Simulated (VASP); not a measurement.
# NiPt (Fm-3m) in VASP: single point with PBE

Aim: the single point of NiPt with PBE.

All numbers are computed with VASP 6.6.1; they aren't measurements. Logs are shortened: lines on timing, memory, paths and dates and some standing lists are left out, and cuts for length are marked.

## Step 1: The cell of the first run

Symmetry: Fm-3m, No. 225, cubic system. Conventional cell: a = 4.761 Å, b = 4.761 Å, c = 4.761 Å, α = 90.00°, β = 90.00°, γ = 90.00°. Within 3.1 Å of Pt (site symmetry m-3m) lie 6 Ni at 2.38 Å. Within 3.1 Å of Ni (site symmetry m-3m) lie 6 Pt at 2.38 Å.

## Step 2: Single point, PBE

File POSCAR:

```
NiPt
1.0
    0.0000000000      2.3804040000      2.3804040000
    2.3804040000      0.0000000000      2.3804040000
    2.3804040000      2.3804040000      0.0000000000
Pt Ni
1 1
Direct
    0.0000000000      0.0000000000      0.0000000000
    0.5000000000      0.5000000000      0.5000000000
```

File INCAR.step1:

```
SYSTEM = NiPt
ALGO = Normal
EDIFF = 1E-6
ENCUT = 520
GGA = PE
GGA_COMPAT = .FALSE.
ISIF = 2
ISMEAR = -1
LASPH = .TRUE.
LCHARG = .TRUE.
LMAXMIX = 4
LORBIT = 11
LREAL = .FALSE.
LWAVE = .FALSE.
NBANDS = 17
NEDOS = 2001
NELM = 120
PREC = Accurate
SIGMA = 0.1
```

File KPOINTS.step1:

```
k-points
0
G
  12 12 12
  0 0 0
```

File INCAR.step2:

```
SYSTEM = NiPt
ALGO = Normal
EDIFF = 1E-6
ENCUT = 520
GGA = PE
GGA_COMPAT = .FALSE.
ICHARG = 11
ISIF = 2
ISMEAR = -5
LASPH = .TRUE.
LCHARG = .FALSE.
LMAXMIX = 4
LORBIT = 11
LREAL = .FALSE.
LWAVE = .FALSE.
NEDOS = 2001
NELM = 120
PREC = Accurate
SIGMA = 0.1
```

File KPOINTS.step2:

```
k-points
0
G
  18 18 18
  0 0 0
```

Potentials or basis: VASP PAW PBE potentials, release 64 (Pt, Ni).

Run with:

```bash
> cat potpaw_PBE.64/Pt/POTCAR potpaw_PBE.64/Ni/POTCAR > POTCAR
> cp INCAR.step1 INCAR
> cp KPOINTS.step1 KPOINTS
> mpirun -np 1 vasp_std > vasp.out
> cp INCAR.step2 INCAR
> cp KPOINTS.step2 KPOINTS
> mpirun -np 1 vasp_std > vasp.out
```

OUTCAR:

```text
SYSTEM = NiPt
   EDIFF = 1E-6
   ENCUT = 520
   GGA = PE
   ICHARG = 11
   ISIF = 2
   ISMEAR = -5
   LASPH = .TRUE.
   LORBIT = 11
   LREAL = .FALSE.
   NELM = 120
   PREC = Accurate

 ion  position               nearest neighbor table
   1  0.000  0.000  0.000-   2 2.38   2 2.38   2 2.38   2 2.38   2 2.38   2 2.38
   2  0.500  0.500  0.500-   1 2.38   1 2.38   1 2.38   1 2.38   1 2.38   1 2.38

  LATTYP: Found a face centered cubic cell.
 ALAT       =     4.7608080000

  Lattice vectors:

 A1 = (   0.0000000000,   2.3804040000,   2.3804040000)
 A2 = (   2.3804040000,   0.0000000000,   2.3804040000)
 A3 = (   2.3804040000,   2.3804040000,   0.0000000000)

Analysis of symmetry for initial positions (statically):
=====================================================================
 Subroutine PRICEL returns:
 Original cell was already a primitive cell.

 Routine SETGRP: Setting up the symmetry group for a
 face centered cubic supercell.

 Subroutine GETGRP returns: Found 48 space group operations
 (whereof 48 operations were pure point group operations)
 out of a pool of 48 trial point group operations.

The static configuration has the point symmetry O_h .

Analysis of symmetry for dynamics (positions and initial velocities):
=====================================================================
 Subroutine PRICEL returns:
 Original cell was already a primitive cell.

 Routine SETGRP: Setting up the symmetry group for a
 face centered cubic supercell.

 Subroutine GETGRP returns: Found 48 space group operations
 (whereof 48 operations were pure point group operations)
 out of a pool of 48 trial point group operations.

The dynamic configuration has the point symmetry O_h .

 Subroutine INISYM returns: Found 48 space group operations
 (whereof 48 operations are pure point group operations),
 and found     1 'primitive' translations

----------------------------------------------------------------------------------------

                                     Primitive cell

  volume of cell :      26.9763

  direct lattice vectors                    reciprocal lattice vectors
     0.000000000  2.380404000  2.380404000    -0.210048378  0.210048378  0.210048378
     2.380404000  0.000000000  2.380404000     0.210048378 -0.210048378  0.210048378
     2.380404000  2.380404000  0.000000000     0.210048378  0.210048378 -0.210048378

  length of vectors
     3.366399621  3.366399621  3.366399621     0.363814463  0.363814463  0.363814463

  position of ions in fractional coordinates (direct lattice)
     0.000000000  0.000000000  0.000000000
     0.500000000  0.500000000  0.500000000

  ion indices of the primitive-cell ions
   primitive index   ion index
                 1           1
                 2           2

----------------------------------------------------------------------------------------

 KPOINTS: k-points

Automatic generation of k-mesh.
 Grid dimensions read from file:
 generate k-points for:   18   18   18

 Generating k-lattice:

  Cartesian coordinates                     Fractional coordinates (reciprocal lattice)
    -0.011669354  0.011669354  0.011669354     0.055555556  0.000000000  0.000000000
     0.011669354 -0.011669354  0.011669354     0.000000000  0.055555556  0.000000000
     0.011669354  0.011669354 -0.011669354     0.000000000  0.000000000  0.055555556

  Length of vectors
     0.020211915  0.020211915  0.020211915

  Shift w.r.t. Gamma in fractional coordinates (k-lattice)
     0.000000000  0.000000000  0.000000000

 TETIRR: Found    806 inequivalent tetrahedra from    34992

 Subroutine IBZKPT returns following result:
 ===========================================

 Found    195 irreducible k-points:

 Following reciprocal coordinates:
            Coordinates               Weight
  0.000000  0.000000  0.000000      1.000000
  0.055556  0.000000  0.000000      8.000000
  0.111111  0.000000  0.000000      8.000000
  0.166667  0.000000  0.000000      8.000000
  0.222222  0.000000  0.000000      8.000000
  0.277778  0.000000  0.000000      8.000000
[... 16 lines left out ...]
 -0.277778  0.055556  0.000000     24.000000
 -0.222222  0.055556  0.000000     24.000000
 [... further k-points ...]
   k-points           NKPTS =    195   k-points in BZ     NKDIM =    195   number of bands    NBANDS=     14
   number of dos      NEDOS =   2001   number of ions     NIONS =      2
   total plane-waves  NPLWV =  21952
   dimension x,y,z NGX =    28 NGY =   28 NGZ =   28
   dimension x,y,z NGXF=    56 NGYF=   56 NGZF=   56
   ions per type =               1   1
   NGX,Y,Z   is equivalent  to a cutoff of  13.83, 13.83, 13.83 a.u.
   NGXF,Y,Z  is equivalent  to a cutoff of  27.65, 27.65, 27.65 a.u.
 SYSTEM =  NiPt
   PREC   = accura    normal or accurate (medium, high low for compatibility)
   ISTART =      0    job   : 0-new  1-cont  2-samecut
   ICHARG =     11    charge: 1-file 2-atom 10-const
   ISPIN  =      1    spin polarized calculation?
   LNONCOLLINEAR =      F non collinear calculations
   LSORBIT =      F    spin-orbit coupling
   LASPH  =      T    aspherical Exc in radial PAW
   ENCUT  =  520.0 eV  38.22 Ry    6.18 a.u.   6.26  6.26  6.26*2*pi/ulx,y,z
   NELM   =    120;   NELMIN=  2; NELMDL=  0     # of ELM steps
   EDIFF  = 0.1E-05   stopping-criterion for ELM
   LREAL  =      F    real-space projection
   EDIFFG = 0.1E-04   stopping-criterion for IOM
   NSW    =      0    number of steps for IOM
   IBRION =     -1    ionic relax: 0-MD 1-quasi-New 2-CG
   NFREE  =      0    steps in history (QN), initial steepest desc. (CG)
   ISIF   =      2    stress and relaxation
   ISYM   =      2    0-nonsym 1-usesym 2-fastsym
   POTIM  = 0.5000    time-step for ionic-motion
   TEBEG  =    0.0;   TEEND  =   0.0 temperature during run
   PSTRESS=    0.0 pullay stress
   NELECT =      20.0000    total number of electrons
   NUPDOWN=      -1.0000    fix difference up-down
   EMIN   =  10.00;   EMAX   =-10.00  energy-range for DOS
   EFERMI =   0.00;   METHOD = LEGACY
   ISMEAR =    -5;   SIGMA  =   0.10  broadening in eV -4-tet -1-fermi 0-gaus
   EFERMI_NEDOS =   21; number of points for ismear=-14 and -15
   IALGO  =     38    algorithm
   IMIX   =      4    mixing-type and parameters
     AMIX     =   0.40;   BMIX     =  1.00
     AMIX_MAG =   1.60;   BMIX_MAG =  1.00
  volume/ion in A,a.u.               =      13.49        91.02
  Fermi-wavevector in a.u.,A,eV,Ry     =   1.481690  2.799989 29.870322  2.195407
  Thomas-Fermi vector in A             =   2.595569
   LORBIT       =     11    0 simple, 1 ext, 2 COOP (PROOUT), +10 PAW based schemes
   GGA     = PE    functional components
   LHFCALC =     F    Hartree Fock is set to
   AEXX    =    0.0000 exact exchange contribution
   IVDW    =     0    specifies the selected vdW correction
   LEPSILON=     F    determine dielectric tensor
   LRPA    =     F    only Hartree local field effects (RPA)
 non-spin polarized calculation
 Fermi weights with tetrahedron method with Bloechl corrections
  energy-cutoff  :      520.00
  volume of cell :       26.98
 maximum number of plane-waves:       745
 NGX is ok and might be reduce to    28

 number of electron      19.9999999 magnetization

 Free energy of the ion-electron system (eV)
  ---------------------------------------------------
  ext. energy  EPLUGINS =         0.00000000
  ---------------------------------------------------
  free energy    TOTEN  =       -10.36187547 eV

  energy without entropy =      -10.36187547  energy(sigma->0) =      -10.36187547

 E-fermi :   9.7564     XC(G=0): -13.0426

 val. band max:        9.8358068727   @ k =  -0.4444   0.4444   0.1111
 cond. band min:       9.6829321677   @ k =  -0.4444   0.3889   0.1667
 fundamental gap:     -0.1528747049
 Fermi energy:         9.7563528782

 k-point     1 :       0.0000    0.0000    0.0000
  band No.  band energies     occupation
      1       0.5806      2.00000
      2       4.6172      2.00000
      3       4.6172      2.00000
      4       5.0951      2.00000
      5       5.0951      2.00000
      6       5.0951      2.00000
      7       9.9294      0.00000
      8       9.9294      0.00000
      9       9.9294      0.00000
     10      11.2708      0.00000
     11      11.2708      0.00000
     12      21.0146      0.00000
     13      21.0146      0.00000
     14      21.0162      0.00000

 k-point     2 :       0.0556    0.0000    0.0000
  band No.  band energies     occupation
      1       0.6568      2.00000
      2       4.6465      2.00000
      3       4.6465      2.00000
      4       5.0914      2.00000
      5       5.1333      2.00000
      6       5.1333      2.00000
      7       9.8926      0.00000
      8       9.9039      0.00000
      9       9.9039      0.00000
     10      11.1801      0.00000
     11      11.1801      0.00000
     12      20.6415      0.00000
     13      21.1247      0.00000
     14      21.1251      0.00000
[... 343 lines left out ...]
      1       2.5797      2.00000
      2       5.1364      2.00000
      3       5.2526      2.00000
      4       5.4510      2.00000
      5       6.1131      2.00000
      6       6.3329      2.00000
      7       8.9788      2.00000
      8       9.0377      2.00000
      9       9.2313      2.00000
     10       9.3663      2.00000
     11       9.6629      1.39689
     12      14.5715      0.00000
     13      21.2481      0.00000
     14      22.7731      0.00000

 k-point    24 :      -0.2222    0.0556    0.0000
  band No.  band energies     occupation
      1       1.9849      2.00000
      2       5.0448      2.00000
      3       5.0704      2.00000
      4       5.2206      2.00000
      5       5.7653      2.00000
      6       5.9688      2.00000
      7       9.2288      2.00000
      8       9.4328      2.00000
      9       9.4627      2.00000
     10       9.6619      1.66103
     11      10.1524     -0.04874
     12      16.2013      0.00000
     13      21.0309      0.00000
     14      22.6043      0.00000

 [... further k-points ...]

------------------------ aborting loop because EDIFF is reached ----------------------------------------

  FORCE on cell =-STRESS in cart. coord.  units (eV):
  Direction    XX          YY          ZZ          XY          YZ          ZX
  --------------------------------------------------------------------------------------
  -------------------------------------------------------------------------------------
  Total        4.8973710      4.8973710      4.8973710      0.0000000     -0.0000000      0.0000000
  in kB      290.8650757    290.8650757    290.8650757      0.0000000     -0.0000000      0.0000000
  external PRESSURE =     290.8650757 kB  Pullay stress =       0.0000000 kB

 VOLUME and BASIS-vectors are now :
 -----------------------------------------------------------------------------
  energy-cutoff  :      520.00
  volume of cell :       26.98
      direct lattice vectors                 reciprocal lattice vectors
     0.000000000  2.380404000  2.380404000    -0.210048378  0.210048378  0.210048378
     2.380404000  0.000000000  2.380404000     0.210048378 -0.210048378  0.210048378
     2.380404000  2.380404000  0.000000000     0.210048378  0.210048378 -0.210048378

 POSITION                                       TOTAL-FORCE (eV/Angst)
 -----------------------------------------------------------------------------------
      0.00000      0.00000      0.00000        -0.000000     -0.000000      0.000000
      2.38040      2.38040      2.38040         0.000000      0.000000     -0.000000
 -----------------------------------------------------------------------------------
    total drift:                                0.000000      0.000000      0.000000

  FREE ENERGIE OF THE ION-ELECTRON SYSTEM (eV)
  ---------------------------------------------------
  free  energy   TOTEN  =       -10.3618754709 eV

  energy  without entropy=      -10.3618754709  energy(sigma->0) =      -10.36187547

 total charge

# of ion       s       p       d       tot
------------------------------------------
    1        0.761   0.515   8.165   9.440
    2        0.558   0.523   8.429   9.509
--------------------------------------------------
tot          1.319   1.037  16.594  18.950
```

Wall time 1.7 min (1 thread of Intel Xeon 8481C, shared host); peak memory 0.22 GiB.

Results:

- Valence electrons inside the program's atomic spheres: Pt 9.44; Ni 9.51

Levels at points of the mesh, in eV from the Fermi level:
```csv
k point,band 6,band 7,band 8,band 9,band 10,band 11,band 12,band 13,band 14
"(0.00, 0.00, 0.00)",-4.66,0.17,0.17,0.17,1.51,1.51,11.26,11.26,11.26
"(0.50, 0.00, 0.00)",-2.13,-1.82,-1.82,-1.48,-1.48,-0.29,0.20,12.62,13.04
"(0.50, 0.50, 0.00)",-1.54,-1.15,-1.15,-1.08,0.28,1.48,4.51,5.01,5.01
```

Caveat: spin-orbit coupling is left out, which moves the levels of the heavy elements. Spin polarisation is off, so any magnetic state and its effect on volume and gap are missing.
